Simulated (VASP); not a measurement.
Take CoPt (L1_0), from the solid elements, with no thermal terms, in VASP with PAW potentials, and its formation energy.

Question: One run gives -0.076 eV/atom. Which level is it?
(A) LDA
(B) PBE
(C) r2SCAN
(D) PBEsol

Answer: D, PBEsol.  The others give -0.048 (LDA), -0.156 (r2SCAN), -0.092 (PBE).

Only levels that ran to the end are used. Left out are those held back, those with too coarse a band path, GW runs whose mesh misses a band edge, hybrids' fits of cells that aren't cubic and levels without matching references; a question may draw on a part of the rest.
